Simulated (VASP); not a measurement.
Input of a VASP 6.6.1 run:

INCAR

```
ALGO = Normal
EDIFF = 1E-7
ENCUT = 520
GGA = PS
ISIF = 2
ISMEAR = 0
ISPIN = 2
LASPH = True
LCHARG = False
LDAU = True
LDAUJ = 0 0
LDAUL = 3 -1
LDAUPRINT = 1
LDAUTYPE = 2
LDAUU = 8 0
LMAXMIX = 6
LORBIT = 11
LREAL = False
LWAVE = False
MAGMOM = 4 0
NBANDS = 22
NELM = 100
PREC = Accurate
SIGMA = 0.05
```

The input KPOINTS:

```
k-points
0
Gamma
  9 9 9
```

The input POSCAR:

```
PmO
1.0
    1.2114095000      0.6994076000      3.8651574800
   -1.2114095000      0.6994076000      3.8651574800
    0.0000000000     -1.3988152000      3.8651574800
Pm O
1 1
Direct
    0.5000000000      0.5000000000      0.5000000000
    0.0000000000      0.0000000000      0.0000000000
```

Potentials or basis: VASP PAW PBE potentials, release 64 (Pm, O).

The run is started by

```console
$ cat potpaw_PBE.64/Pm/POTCAR potpaw_PBE.64/O/POTCAR > POTCAR
$ mpirun -np 1 vasp_std > vasp.out
```

What does it give for the pressure?

142.3 GPa.

Estimate the net moment.

4.35 μB per cell.

Eigenvalues of the final occupation matrices:
| site | spin | trace | eigenvalues |
| --- | --- | --- | --- |
| site 1 f | 1 | 4.30 | 0.04 0.04 0.24 0.99 0.99 0.99 1.00 |
| site 1 f | 2 | 0.14 | 0.01 0.01 0.01 0.02 0.03 0.03 0.04 |

Caveat: the magnetic or orbital state may not be the lowest; the pressure on the cell as given is tens of GPa; the PAW data sets were made with another functional, which shifts forces and pressure a little; spin-orbit coupling is left out, which moves the levels of the heavy elements. The state reached can hang on the start; a lower one may exist.

The PBEsol+U single point behind this (2 atoms in its input) took 6.4 min (wall time) on one MPI rank of Intel Xeon Platinum 8259CL (Skylake/Cascade Lake). The host was shared with other jobs, which can slow a run.
